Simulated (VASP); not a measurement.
These are optB88-vdW, VASP's PBE PAW potentials (set 64) (plane waves; VASP) values and carry that method's errors.

Input for VASP

**INCAR**
```
SYSTEM = PtTe2
PREC = Accurate; ENCUT = 520; LREAL = .FALSE.
LASPH = .TRUE.
EDIFF = 1E-6; NELM = 100; ALGO = Normal
LMAXMIX = 6
ISMEAR = 1; SIGMA = 0.1
GGA = BO; LUSE_VDW = .TRUE.; AGGAC = 0.0
PARAM1 = 0.1833333333; PARAM2 = 0.22
IBRION = 2; NSW = 60; ISIF = 3
EDIFFG = -0.02
LWAVE = .FALSE.; LCHARG = .FALSE.
```

File POSCAR:
```
PtTe2
1
    2.0467415880    -3.5450600254    -0.0000000000
    2.0467415880     3.5450600254     0.0000000000
   -0.0000000000     0.0000000000     5.3164214283
Te Pt
2 1
Direct
  0.3333330000   0.6666670000   0.2600720101
  0.6666670000   0.3333330000   0.7399279899
  1.0000000000   0.0000000000   0.0000000000
```

File KPOINTS:
```
Automatic mesh
0
Gamma
8 8 5
0 0 0
```

POTCAR, in this order: Te Pt (PBE.64 set). Program: vasp_std.

Output of the run:

File OSZICAR:
```
       N       E                     dE             d eps       ncg     rms          rms(c)
DAV:   1     0.115620545294E+03    0.11562E+03   -0.93540E+03  1208   0.124E+03
DAV:   2    -0.291294817772E+01   -0.11853E+03   -0.11590E+03  1536   0.217E+02
DAV:   3    -0.734584542952E+01   -0.44329E+01   -0.44070E+01  1480   0.445E+01
DAV:   4    -0.740582497526E+01   -0.59980E-01   -0.59973E-01  1608   0.558E+00
DAV:   5    -0.740667334222E+01   -0.84837E-03   -0.84836E-03  1522   0.542E-01    0.119E+01
DAV:   6    -0.719475691846E+01    0.21192E+00   -0.24392E+00  1214   0.142E+01    0.838E+00
DAV:   7    -0.708016914157E+01    0.11459E+00   -0.60651E-01  1228   0.791E+00    0.363E+00
DAV:   8    -0.706161768983E+01    0.18551E-01   -0.61233E-02  1291   0.214E+00    0.100E+00
DAV:   9    -0.705990075369E+01    0.17169E-02   -0.92932E-03  1382   0.917E-01    0.399E-01
DAV:  10    -0.706007862689E+01   -0.17787E-03   -0.12686E-03  1298   0.273E-01    0.708E-02
DAV:  11    -0.706005811577E+01    0.20511E-04   -0.14193E-04  1452   0.108E-01    0.513E-02
DAV:  12    -0.706005755650E+01    0.55927E-06   -0.12650E-05  1319   0.256E-02    0.290E-02
DAV:  13    -0.706005651495E+01    0.10416E-05   -0.40399E-06  1292   0.155E-02    0.699E-03
DAV:  14    -0.706005619917E+01    0.31578E-06   -0.10746E-06   642   0.930E-03
   1 F= -.70600562E+01 E0= -.70594772E+01  d E =-.706006E+01
       N       E                     dE             d eps       ncg     rms          rms(c)
DAV:   1    -0.706297427444E+01   -0.29178E-02   -0.55825E-02  1207   0.197E+00    0.329E-01
DAV:   2    -0.706116129455E+01    0.18130E-02   -0.15432E-02  1221   0.125E+00    0.240E-01
DAV:   3    -0.706050546649E+01    0.65583E-03   -0.18295E-03  1270   0.443E-01    0.656E-02
DAV:   4    -0.706042232868E+01    0.83138E-04   -0.39637E-04  1291   0.109E-01    0.373E-02
DAV:   5    -0.706041021487E+01    0.12114E-04   -0.47715E-05  1389   0.580E-02    0.532E-02
DAV:   6    -0.706041193508E+01   -0.17202E-05   -0.48975E-06  1298   0.212E-02    0.227E-02
DAV:   7    -0.706041056769E+01    0.13674E-05   -0.26671E-06   811   0.160E-02    0.916E-03
DAV:   8    -0.706041057079E+01   -0.31064E-08   -0.65244E-07   600   0.502E-03
   2 F= -.70604106E+01 E0= -.70598817E+01  d E =-.354372E-03
       N       E                     dE             d eps       ncg     rms          rms(c)
DAV:   1    -0.706196968311E+01   -0.15591E-02   -0.33243E-02  1214   0.152E+00    0.254E-01
DAV:   2    -0.706089084692E+01    0.10788E-02   -0.92475E-03  1221   0.968E-01    0.186E-01
DAV:   3    -0.706049654846E+01    0.39430E-03   -0.10955E-03  1270   0.343E-01    0.502E-02
DAV:   4    -0.706044686520E+01    0.49683E-04   -0.23893E-04  1284   0.850E-02    0.291E-02
DAV:   5    -0.706043946271E+01    0.74025E-05   -0.28473E-05  1389   0.448E-02    0.413E-02
DAV:   6    -0.706044046128E+01   -0.99856E-06   -0.28099E-06  1122   0.162E-02
   3 F= -.70604405E+01 E0= -.70599529E+01  d E =-.384262E-03
       N       E                     dE             d eps       ncg     rms          rms(c)
DAV:   1    -0.706068411267E+01   -0.24465E-03   -0.60269E-03  1228   0.538E-01    0.734E-02
DAV:   2    -0.706062625215E+01    0.57861E-04   -0.49377E-04  1228   0.209E-01    0.456E-02
DAV:   3    -0.706060775845E+01    0.18494E-04   -0.50622E-05  1389   0.735E-02    0.141E-02
DAV:   4    -0.706060337492E+01    0.43835E-05   -0.22414E-05  1333   0.293E-02    0.147E-02
DAV:   5    -0.706060336583E+01    0.90827E-08   -0.10759E-06   667   0.821E-03
   4 F= -.70606034E+01 E0= -.70601424E+01  d E =-.162905E-03
       N       E                     dE             d eps       ncg     rms          rms(c)
DAV:   1    -0.706171036623E+01   -0.11070E-02   -0.54585E-02  1228   0.163E+00    0.228E-01
DAV:   2    -0.706118748638E+01    0.52288E-03   -0.42592E-03  1235   0.615E-01    0.129E-01
DAV:   3    -0.706102861293E+01    0.15887E-03   -0.42573E-04  1389   0.212E-01    0.406E-02
DAV:   4    -0.706098793284E+01    0.40680E-04   -0.19769E-04  1340   0.871E-02    0.436E-02
DAV:   5    -0.706098823492E+01   -0.30208E-06   -0.99896E-06  1396   0.237E-02
   5 F= -.70609882E+01 E0= -.70606121E+01  d E =-.547774E-03
       N       E                     dE             d eps       ncg     rms          rms(c)
DAV:   1    -0.706415630344E+01   -0.31684E-02   -0.21774E-01  1228   0.325E+00    0.453E-01
DAV:   2    -0.706205424621E+01    0.21021E-02   -0.16719E-02  1242   0.122E+00    0.257E-01
DAV:   3    -0.706144832730E+01    0.60592E-03   -0.16088E-03  1382   0.412E-01    0.821E-02
DAV:   4    -0.706128686652E+01    0.16146E-03   -0.77605E-04  1326   0.173E-01    0.877E-02
DAV:   5    -0.706128856223E+01   -0.16957E-05   -0.39706E-05  1417   0.470E-02    0.776E-02
DAV:   6    -0.706129066592E+01   -0.21037E-05   -0.11639E-05  1333   0.331E-02    0.292E-02
DAV:   7    -0.706128990328E+01    0.76264E-06   -0.50688E-06  1262   0.201E-02
   6 F= -.70612899E+01 E0= -.70610905E+01  d E =-.849442E-03
       N       E                     dE             d eps       ncg     rms          rms(c)
DAV:   1    -0.706161713088E+01   -0.32646E-03   -0.53587E-03  1221   0.620E-01    0.104E-01
DAV:   2    -0.706142669426E+01    0.19044E-03   -0.15958E-03  1228   0.399E-01    0.782E-02
DAV:   3    -0.706135995615E+01    0.66738E-04   -0.18723E-04  1235   0.143E-01    0.217E-02
DAV:   4    -0.706135230543E+01    0.76507E-05   -0.40823E-05  1291   0.361E-02    0.113E-02
DAV:   5    -0.706135129003E+01    0.10154E-05   -0.55107E-06  1347   0.200E-02    0.159E-02
DAV:   6    -0.706135155539E+01   -0.26536E-06   -0.41254E-07   600   0.640E-03
   7 F= -.70613516E+01 E0= -.70611464E+01  d E =-.616521E-04
```

**OUTCAR**
```
------------------------ aborting loop because EDIFF is reached ----------------------------------------
  FORCE on cell =-STRESS in cart. coord.  units (eV):
  Direction    XX          YY          ZZ          XY          YZ          ZX
  --------------------------------------------------------------------------------------
  Total        0.0064543      0.0064543     -0.0414182     -0.0000000      0.0000000      0.0000000
  in kB        0.1328071      0.1328071     -0.8522445     -0.0000000      0.0000000      0.0000000
  external PRESSURE =      -0.1955434 kB  Pullay stress =       0.0000000 kB
  volume of cell :       77.86
      direct lattice vectors                 reciprocal lattice vectors
     2.043650533 -3.539706162  0.000000000     0.244660225 -0.141254663  0.000000000
     2.043650533  3.539706162 -0.000000000     0.244660225  0.141254663 -0.000000000
     0.000000000  0.000000000  5.381873911     0.000000000  0.000000000  0.185808887
  FREE ENERGIE OF THE ION-ELECTRON SYSTEM (eV)
  ---------------------------------------------------
  free  energy   TOTEN  =        -7.0613515554 eV

  energy  without entropy=       -7.0607359869  energy(sigma->0) =       -7.06114637

 reached required accuracy - stopping structural energy minimisation
```
(Selected blocks of OUTCAR.)

File CONTCAR:
```
PtTe2
   1.00000000000000
     2.0436505327289014   -3.5397061624168531    0.0000000000000001
     2.0436505327289014    3.5397061624168531   -0.0000000000000001
     0.0000000000000000    0.0000000000000000    5.3818739105323692
  Te              Pt
     2     1
Direct
     0.3333330000000032    0.6666669999999968    0.2575700012046161
     0.6666669999999968    0.3333330000000032    0.7424299987953767
     0.0000000000000000    0.0000000000000000    0.0000000000000000
```

The compound is PtTe2 in the 1T layered structure. This run relaxes it. Symmetry was kept, so distortions that lower it aren't found. The start is the result of an earlier pass.
